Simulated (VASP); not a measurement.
Computed with AM05 GGA, VASP's PBE PAW potentials (set 64) (plane waves; VASP).

VASP input:

INCAR:
```
SYSTEM = Na
PREC = Accurate; ENCUT = 520; LREAL = .FALSE.
LASPH = .TRUE.; ICHARG = 11
EDIFF = 1E-7; NELM = 100; ALGO = Normal
ISMEAR = 0; SIGMA = 0.05
GGA = AM
LWAVE = .FALSE.; LCHARG = .FALSE.; LORBIT = 11
```

File POSCAR:
```
Na
1.0
 -2.0997269446   2.0997269446   2.0997269446
  2.0997269446  -2.0997269446   2.0997269446
  2.0997269446   2.0997269446  -2.0997269446
Na
1
direct
  0.0000000000   0.0000000000   0.0000000000
```

### KPOINTS
```
k-points along high-symmetry lines
15
Line-mode
Reciprocal
  0.000000   0.000000   0.000000 ! GAMMA
  0.500000  -0.500000   0.500000 ! H

  0.500000  -0.500000   0.500000 ! H
  0.000000  -0.000000   0.500000 ! N

  0.000000  -0.000000   0.500000 ! N
  0.000000   0.000000   0.000000 ! GAMMA

  0.000000   0.000000   0.000000 ! GAMMA
  0.250000   0.250000   0.250000 ! P

  0.250000   0.250000   0.250000 ! P
  0.500000  -0.500000   0.500000 ! H

  0.250000   0.250000   0.250000 ! P
  0.000000  -0.000000   0.500000 ! N
```

POTCAR, in this order: Na_pv (PBE.64 set). Program: vasp_std. Read from the step before: CHGCAR.

Output

File OUTCAR:
```
 ion  position               nearest neighbor table
   1  0.000  0.000  0.000-
  LATTYP: Found a body centered cubic cell.
 ALAT       =     4.1994538892
 Subroutine PRICEL returns:
 Original cell was already a primitive cell.
 Subroutine GETGRP returns: Found 48 space group operations
The static configuration has the point symmetry O_h .
The dynamic configuration has the point symmetry O_h .
 Subroutine INISYM returns: Found 48 space group operations
   k-points           NKPTS =     90   k-points in BZ     NKDIM =     90   number of bands    NBANDS=      7
   number of dos      NEDOS =    301   number of ions     NIONS =      1
   total plane-waves  NPLWV =  21952
   dimension x,y,z NGX =    28 NGY =   28 NGZ =   28
   dimension x,y,z NGXF=    56 NGYF=   56 NGZF=   56
   ions per type =               1
   PREC   = accura    normal or accurate (medium, high low for compatibility)
   ISTART =      0    job   : 0-new  1-cont  2-samecut
   ICHARG =     11    charge: 1-file 2-atom 10-const
   ISPIN  =      1    spin polarized calculation?
   LNONCOLLINEAR =      F non collinear calculations
   LSORBIT =      F    spin-orbit coupling
   INIWAV =      1    electr: 0-lowe 1-rand  2-diag
   ENCUT  =  520.0 eV  38.22 Ry    6.18 a.u.   6.76  6.76  6.76*2*pi/ulx,y,z
   NELM   =    100;   NELMIN=  2; NELMDL= -5     # of ELM steps
   EDIFF  = 0.1E-06   stopping-criterion for ELM
   LREAL  =      F    real-space projection
   NLSPLINE    = F    spline interpolate recip. space projectors
   LMAXMIX     =    2 max onsite mixed and CHGCAR
   VOSKOWN=      0    Vosko Wilk Nusair interpolation
   EDIFFG = 0.1E-05   stopping-criterion for IOM
   NSW    =      0    number of steps for IOM
   NBLOCK =      1;   KBLOCK =      1    inner block; outer block
   IBRION =     -1    ionic relax: 0-MD 1-quasi-New 2-CG
   NFREE  =      0    steps in history (QN), initial steepest desc. (CG)
   ISIF   =      2    stress and relaxation
   ISYM   =      2    0-nonsym 1-usesym 2-fastsym
   TEIN   =    0.0    initial temperature
   TEBEG  =    0.0;   TEEND  =   0.0 temperature during run
   SMASS  =  -3.00    Nose mass-parameter (am)
...
```

File OSZICAR:
```
       N       E                     dE             d eps       ncg     rms          rms(c)
DAV:   1     0.202863915254E+02    0.20286E+02   -0.39691E+03  1274   0.838E+02
DAV:   2    -0.101895289219E+01   -0.21305E+02   -0.21301E+02  1309   0.138E+02
DAV:   3    -0.143124068611E+01   -0.41229E+00   -0.41229E+00  1729   0.275E+01
DAV:   4    -0.143387566801E+01   -0.26350E-02   -0.26350E-02  1547   0.187E+00
DAV:   5    -0.143391560959E+01   -0.39942E-04   -0.39942E-04  1596   0.201E-01
DAV:   6    -0.143391664097E+01   -0.10314E-05   -0.10313E-05  1603   0.278E-02
DAV:   7    -0.143391666905E+01   -0.28085E-07   -0.28046E-07  1533   0.429E-03
   1 F= -.14339167E+01 E0= -.14335843E+01  d E =-.664736E-03
```

**OUTCAR**
```
 val. band max:        1.2511057368   @ k =   0.0714   0.0714   0.4286

 cond. band min:       1.2712867180   @ k =   0.1071  -0.1071   0.5000



 k-point     1 :       0.0000    0.0000    0.0000
  band No.  band energies     occupation
      1     -24.4429      2.00000
      2     -24.4429      2.00000
      3     -24.4429      2.00000
      4      -2.9165      2.00000
      5      12.1265      0.00000
      6      12.1265      0.00000
      7      12.1265      0.00000

 k-point     2 :       0.0357   -0.0357    0.0357
  band No.  band energies     occupation
      1     -24.4435      2.00000
      2     -24.4432      2.00000
      3     -24.4432      2.00000
      4      -2.8716      2.00000
      5      11.6046      0.00000
      6      11.6046      0.00000
      7      12.1550      0.00000

 k-point     3 :       0.0714   -0.0714    0.0714
  band No.  band energies     occupation
      1     -24.4453      2.00000
      2     -24.4442      2.00000
      3     -24.4442      2.00000
      4      -2.7369      2.00000
      5      10.7383      0.00000
      6      10.7383      0.00000
      7      11.0759      0.00000

 k-point     4 :       0.1071   -0.1071    0.1071
  band No.  band energies     occupation
      1     -24.4479      2.00000
      2     -24.4456      2.00000
      3     -24.4456      2.00000
      4      -2.5133      2.00000
      5       9.8778      0.00000
      6       9.8778      0.00000
      7      10.0833      0.00000

 k-point     5 :       0.1429   -0.1429    0.1429
  band No.  band energies     occupation
      1     -24.4512      2.00000
      2     -24.4476      2.00000
      3     -24.4476      2.00000
      4      -2.2019      2.00000
      5       9.0769      0.00000
      6       9.0769      0.00000
      7       9.1749      0.00000

 k-point     6 :       0.1786   -0.1786    0.1786
  band No.  band energies     occupation
      1     -24.4548      2.00000
      2     -24.4500      2.00000
...
```

The density is held fixed in this step, so its total energy and stress have no physical meaning. The occupations and the printed valence and conduction band edges come from filling the states on the k-point path alone, so they give neither the true Fermi level nor a gap: Na is a metal. The Fermi level has to come from a run on a uniform k-mesh.

The compound is Na in the bcc structure. It was relaxed first.
